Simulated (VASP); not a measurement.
# AlBi2As (alpha-NaFeO2 type (invented)) (R-3m) in VASP: single point with PBE

Aim: the single point of AlBi2As (alpha-NaFeO2 type (invented)) with PBE.

All numbers are computed with VASP 6.6.1; they aren't measurements. Logs are shortened: lines on timing, memory, paths and dates and some standing lists are left out, and cuts for length are marked.

## (1) The cell of the first run

It takes space group R-3m (No. 166, trigonal). The conventional cell has a = 4.188 Å, b = 4.188 Å, c = 21.450 Å, α = 90.00°, β = 90.00°, γ = 120.00°. Al (site symmetry -3m) has 6 Bi at 2.99 Å within 3.9 Å. Within 4.0 Å of As (site symmetry -3m) lie 6 Bi at 3.02 Å. Bi (site symmetry 3m) has 3 Al at 2.99 Å and 3 As at 3.02 Å within 3.9 Å.

## (2) Single point, PBE

The input, INCAR:

```
ALGO = Fast ; EDIFF = 1E-6
ENCUT = 520 ; GGA = PE
ISIF = 2 ; ISMEAR = 0
LASPH = T ; LCHARG = F
LREAL = F ; LWAVE = F
NBANDS = 27 ; NELM = 80
PREC = Accurate ; SIGMA = 0.1
```

The input, KPOINTS:

```
k-points
0
Gamma
  12 12 12
```

The input, POSCAR:

```
AlBi2As
1.0
    2.0938494976      1.2088847465      7.1498406505
   -2.0938494976      1.2088847465      7.1498406505
    0.0000000000     -2.4177689669      7.1498407394
Al As Bi
1 1 2
Direct
    1.0000000000      0.0000000000      0.0000000000
    0.5000000000      0.5000000000      0.5000000000
    0.2511134601      0.2511134601      0.2511134601
    0.7488865399      0.7488865399      0.7488865399
```

Potentials or basis: VASP PAW PBE potentials, release 64 (Al, As, Bi_d).

Command:

```sh
$ cat potpaw_PBE.64/Al/POTCAR potpaw_PBE.64/As/POTCAR potpaw_PBE.64/Bi_d/POTCAR > POTCAR
$ mpirun -np 1 vasp_std > vasp.out
```

OUTCAR:

```text
EDIFF = 1E-6
   ENCUT = 520
   GGA = PE
   ISIF = 2
   ISMEAR = 0
   LASPH = T
   LREAL = F
   NELM = 80
   PREC = Accurate

 ion  position               nearest neighbor table
   1  0.000  0.000  0.000-   4 2.99   4 2.99   3 2.99   3 2.99   4 2.99   3 2.99
   2  0.500  0.500  0.500-   3 3.02   3 3.02   4 3.02   4 3.02   3 3.02   4 3.02
   3  0.251  0.251  0.251-   1 2.99   1 2.99   1 2.99   2 3.02   2 3.02   2 3.02
   4  0.749  0.749  0.749-   1 2.99   1 2.99   1 2.99   2 3.02   2 3.02   2 3.02

  LATTYP: Found a trigonal (rhomboedric) cell.
 ALAT       =     7.5475710912
 COS(alpha) =     0.8460759453

  Lattice vectors:

 A1 = (   2.0938494976,   1.2088847465,   7.1498406505)
 A2 = (  -2.0938494976,   1.2088847465,   7.1498406505)
 A3 = (   0.0000000000,  -2.4177689669,   7.1498407394)

Analysis of symmetry for initial positions (statically):
=====================================================================
 Subroutine PRICEL returns:
 Original cell was already a primitive cell.

 Routine SETGRP: Setting up the symmetry group for a
 trigonal (rhombohedral) supercell.

 Subroutine GETGRP returns: Found 12 space group operations
 (whereof 12 operations were pure point group operations)
 out of a pool of 12 trial point group operations.

The static configuration has the point symmetry D_3d.

Analysis of symmetry for dynamics (positions and initial velocities):
=====================================================================
 Subroutine PRICEL returns:
 Original cell was already a primitive cell.

 Routine SETGRP: Setting up the symmetry group for a
 trigonal (rhombohedral) supercell.

 Subroutine GETGRP returns: Found 12 space group operations
 (whereof 12 operations were pure point group operations)
 out of a pool of 12 trial point group operations.

The dynamic configuration has the point symmetry D_3d.

 Subroutine INISYM returns: Found 12 space group operations
 (whereof 12 operations are pure point group operations),
 and found     1 'primitive' translations

----------------------------------------------------------------------------------------

                                     Primitive cell

  volume of cell :     108.5870

  direct lattice vectors                    reciprocal lattice vectors
     2.093849498  1.208884747  7.149840650     0.238794622  0.137868141  0.046621082
    -2.093849498  1.208884747  7.149840650    -0.238794622  0.137868141  0.046621082
     0.000000000 -2.417768967  7.149840739     0.000000000 -0.275736278  0.046621092

  length of vectors
     7.547571091  7.547571091  7.547571091     0.279649819  0.279649819  0.279649819

  position of ions in fractional coordinates (direct lattice)
     0.000000000  0.000000000  0.000000000
     0.500000000  0.500000000  0.500000000
     0.251113460  0.251113460  0.251113460
     0.748886540  0.748886540  0.748886540

  ion indices of the primitive-cell ions
   primitive index   ion index
                 1           1
                 2           2
                 3           3
                 4           4

----------------------------------------------------------------------------------------

 KPOINTS: k-points

Automatic generation of k-mesh.
 Grid dimensions read from file:
 generate k-points for:   12   12   12

 Generating k-lattice:

  Cartesian coordinates                     Fractional coordinates (reciprocal lattice)
     0.019899552  0.011489012  0.003885090     0.083333333  0.000000000  0.000000000
    -0.019899552  0.011489012  0.003885090     0.000000000  0.083333333  0.000000000
     0.000000000 -0.022978023  0.003885091     0.000000000  0.000000000  0.083333333

  Length of vectors
     0.023304152  0.023304152  0.023304152

  Shift w.r.t. Gamma in fractional coordinates (k-lattice)
     0.000000000  0.000000000  0.000000000

 Subroutine IBZKPT returns following result:
 ===========================================

 Found    189 irreducible k-points:

 Following reciprocal coordinates:
            Coordinates               Weight
  0.000000  0.000000  0.000000      1.000000
  0.083333  0.000000  0.000000      6.000000
  0.166667  0.000000  0.000000      6.000000
  0.250000  0.000000 -0.000000      6.000000
  0.333333  0.000000 -0.000000      6.000000
  0.416667  0.000000 -0.000000      6.000000
[... 16 lines left out ...]
  0.500000  0.166667 -0.000000     12.000000
 -0.416667  0.166667  0.000000     12.000000
 [... further k-points ...]
   k-points           NKPTS =    189   k-points in BZ     NKDIM =    189   number of bands    NBANDS=     27
   number of dos      NEDOS =    301   number of ions     NIONS =      4
   total plane-waves  NPLWV = 175616
   dimension x,y,z NGX =    56 NGY =   56 NGZ =   56
   dimension x,y,z NGXF=   112 NGYF=  112 NGZF=  112
   ions per type =               1   1   2
   NGX,Y,Z   is equivalent  to a cutoff of  12.33, 12.33, 12.33 a.u.
   NGXF,Y,Z  is equivalent  to a cutoff of  24.67, 24.67, 24.67 a.u.
 SYSTEM =  unknown system
   PREC   = accura    normal or accurate (medium, high low for compatibility)
   ISTART =      0    job   : 0-new  1-cont  2-samecut
   ICHARG =      2    charge: 1-file 2-atom 10-const
   ISPIN  =      1    spin polarized calculation?
   LNONCOLLINEAR =      F non collinear calculations
   LSORBIT =      F    spin-orbit coupling
   LASPH  =      T    aspherical Exc in radial PAW
   ENCUT  =  520.0 eV  38.22 Ry    6.18 a.u.  14.03 14.03 14.03*2*pi/ulx,y,z
   NELM   =     80;   NELMIN=  2; NELMDL= -5     # of ELM steps
   EDIFF  = 0.1E-05   stopping-criterion for ELM
   LREAL  =      F    real-space projection
   EDIFFG = 0.1E-04   stopping-criterion for IOM
   NSW    =      0    number of steps for IOM
   IBRION =     -1    ionic relax: 0-MD 1-quasi-New 2-CG
   NFREE  =      0    steps in history (QN), initial steepest desc. (CG)
   ISIF   =      2    stress and relaxation
   ISYM   =      2    0-nonsym 1-usesym 2-fastsym
   POTIM  = 0.5000    time-step for ionic-motion
   TEBEG  =    0.0;   TEEND  =   0.0 temperature during run
   PSTRESS=    0.0 pullay stress
   NELECT =      38.0000    total number of electrons
   NUPDOWN=      -1.0000    fix difference up-down
   EMIN   =  10.00;   EMAX   =-10.00  energy-range for DOS
   EFERMI =   0.00;   METHOD = LEGACY
   ISMEAR =     0;   SIGMA  =   0.10  broadening in eV -4-tet -1-fermi 0-gaus
   EFERMI_NEDOS =   21; number of points for ismear=-14 and -15
   IALGO  =     68    algorithm
   IMIX   =      4    mixing-type and parameters
     AMIX     =   0.40;   BMIX     =  1.00
     AMIX_MAG =   1.60;   BMIX_MAG =  1.00
  volume/ion in A,a.u.               =      27.15       183.20
  Fermi-wavevector in a.u.,A,eV,Ry     =   1.153657  2.180096 18.108329  1.330925
  Thomas-Fermi vector in A             =   2.290299
   LORBIT       =      0    0 simple, 1 ext, 2 COOP (PROOUT), +10 PAW based schemes
   GGA     = PE    functional components
   LHFCALC =     F    Hartree Fock is set to
   AEXX    =    0.0000 exact exchange contribution
   IVDW    =     0    specifies the selected vdW correction
   LEPSILON=     F    determine dielectric tensor
   LRPA    =     F    only Hartree local field effects (RPA)
 non-spin polarized calculation
 RMM-DIIS sequential band-by-band and
 Gauss-broadening in eV      SIGMA  =   0.10
  energy-cutoff  :      520.00
  volume of cell :      108.59
 maximum number of plane-waves:      2952
   NGX = 29   NGY = 29   NGZ = 29

 number of electron      38.0000001 magnetization

 Free energy of the ion-electron system (eV)
  ---------------------------------------------------
  ext. energy  EPLUGINS =         0.00000000
  ---------------------------------------------------
  free energy    TOTEN  =       -15.50728843 eV

  energy without entropy =      -15.49471758  energy(sigma->0) =      -15.50100300

 E-fermi :   6.3170     XC(G=0):  -9.8098

 val. band max:        6.3126479715   @ k =  -0.4167   0.3333   0.1667
 cond. band min:       6.3200936184   @ k =   0.1667   0.0833   0.0833
 fundamental gap:      0.0074456469
 Fermi energy:         6.3170350785

 k-point     1 :       0.0000    0.0000    0.0000
  band No.  band energies     occupation
      1     -16.3999      2.00000
      2     -16.3999      2.00000
      3     -16.3941      2.00000
      4     -16.3941      2.00000
      5     -16.3857      2.00000
      6     -16.3808      2.00000
[... 19 lines left out ...]
     26      11.1486      0.00000
     27      11.6021      0.00000

 k-point     2 :       0.0833    0.0000    0.0000
  band No.  band energies     occupation
      1     -16.4006      2.00000
      2     -16.3988      2.00000
      3     -16.3948      2.00000
      4     -16.3936      2.00000
      5     -16.3848      2.00000
      6     -16.3808      2.00000
[... 19 lines left out ...]
     26      11.1117      0.00000
     27      11.6097      0.00000

 k-point     3 :       0.1667    0.0000    0.0000
  band No.  band energies     occupation
      1     -16.4027      2.00000
      2     -16.3972      2.00000
      3     -16.3960      2.00000
      4     -16.3928      2.00000
      5     -16.3835      2.00000
      6     -16.3796      2.00000
[... 19 lines left out ...]
     26      11.1565      0.00000
     27      11.4569      0.00000

 k-point     4 :       0.2500    0.0000   -0.0000
  band No.  band energies     occupation
      1     -16.4056      2.00000
      2     -16.4006      2.00000
      3     -16.3932      2.00000
      4     -16.3922      2.00000
      5     -16.3839      2.00000
      6     -16.3765      2.00000
[... 19 lines left out ...]
     26      11.1478      0.00000
     27      12.8561      0.00000

 k-point     5 :       0.3333    0.0000   -0.0000
  band No.  band energies     occupation
      1     -16.4086      2.00000
      2     -16.4044      2.00000
      3     -16.3918      2.00000
      4     -16.3913      2.00000
      5     -16.3844      2.00000
      6     -16.3786      2.00000
[... 19 lines left out ...]
     26      11.2667      0.00000
     27      12.2874      0.00000

 k-point     6 :       0.4167    0.0000   -0.0000
  band No.  band energies     occupation
      1     -16.4105      2.00000
      2     -16.4074      2.00000
      3     -16.3914      2.00000
      4     -16.3908      2.00000
      5     -16.3845      2.00000
      6     -16.3809      2.00000
[... 444 lines left out ...]
      1     -16.4069      2.00000
      2     -16.4005      2.00000
      3     -16.3943      2.00000
      4     -16.3917      2.00000
      5     -16.3815      2.00000
      6     -16.3786      2.00000
[... 19 lines left out ...]
     26      11.7960      0.00000
     27      12.4854      0.00000

 k-point    22 :       0.4167    0.1667    0.0000
  band No.  band energies     occupation
      1     -16.4081      2.00000
      2     -16.4037      2.00000
      3     -16.3934      2.00000
      4     -16.3918      2.00000
      5     -16.3820      2.00000
      6     -16.3759      2.00000
[... 19 lines left out ...]
     26      12.3635      0.00000
     27      12.7024      0.00000

 k-point    23 :       0.5000    0.1667   -0.0000
  band No.  band energies     occupation
      1     -16.4089      2.00000
      2     -16.4059      2.00000
      3     -16.3932      2.00000
      4     -16.3920      2.00000
      5     -16.3820      2.00000
      6     -16.3751      2.00000
[... 19 lines left out ...]
     26      12.7070      0.00000
     27      12.7824      0.00000

 k-point    24 :      -0.4167    0.1667    0.0000
  band No.  band energies     occupation
      1     -16.4099      2.00000
      2     -16.4057      2.00000
      3     -16.3945      2.00000
      4     -16.3911      2.00000
      5     -16.3812      2.00000
      6     -16.3766      2.00000
[... 19 lines left out ...]
     26      12.7491      0.00000
     27      12.8397      0.00000

 [... further k-points ...]
[... 5 lines left out ...]
  --------------------------------------------------------------------------------------
  -------------------------------------------------------------------------------------
  Total       -0.0151870     -0.0151870     -0.0027557      0.0000000      0.0000000      0.0000000
  in kB       -0.2240809     -0.2240809     -0.0406599      0.0000000      0.0000000      0.0000000
  external PRESSURE =      -0.1629406 kB  Pullay stress =       0.0000000 kB

 VOLUME and BASIS-vectors are now :
 -----------------------------------------------------------------------------
  energy-cutoff  :      520.00
  volume of cell :      108.59
      direct lattice vectors                 reciprocal lattice vectors
     2.093849498  1.208884747  7.149840650     0.238794622  0.137868141  0.046621082
    -2.093849498  1.208884747  7.149840650    -0.238794622  0.137868141  0.046621082
     0.000000000 -2.417768967  7.149840739     0.000000000 -0.275736278  0.046621092

 POSITION                                       TOTAL-FORCE (eV/Angst)
 -----------------------------------------------------------------------------------
      0.00000      0.00000      0.00000        -0.000000      0.000000     -0.000000
      0.00000      0.00000     10.72476         0.000000      0.000000     -0.000000
      0.00000      0.00000      5.38626        -0.000000      0.000000      0.004779
      0.00000      0.00000     16.06326        -0.000000     -0.000000     -0.004779
 -----------------------------------------------------------------------------------
    total drift:                                0.000000     -0.000000      0.000000

  FREE ENERGIE OF THE ION-ELECTRON SYSTEM (eV)
  ---------------------------------------------------
  free  energy   TOTEN  =       -15.5072884259 eV

  energy  without entropy=      -15.4947175788  energy(sigma->0) =      -15.50100300
```

Wall time 31 min (1 thread of Intel Xeon Platinum 8259CL at 2.50GHz (Skylake/Cascade Lake), shared host); peak memory 0.81 GiB.

What came out:

| Property | Result |
| --- | --- |
| Free energy | -15.5073 eV |
| Pressure | 0.0 GPa |
| Largest force | 0.005 eV/Å |
| Band gap on the k mesh | zero (bands 19 and 20 overlap by 2.10 eV) |

Forces in eV/Å, atoms in the order of the input:
```
Al   0.000  0.000  0.000
As   0.000  0.000  0.000
Bi   0.000  0.000  0.005
Bi   0.000  0.000 -0.005
```

Caveat: spin-orbit coupling is left out, which moves the levels of the heavy elements.
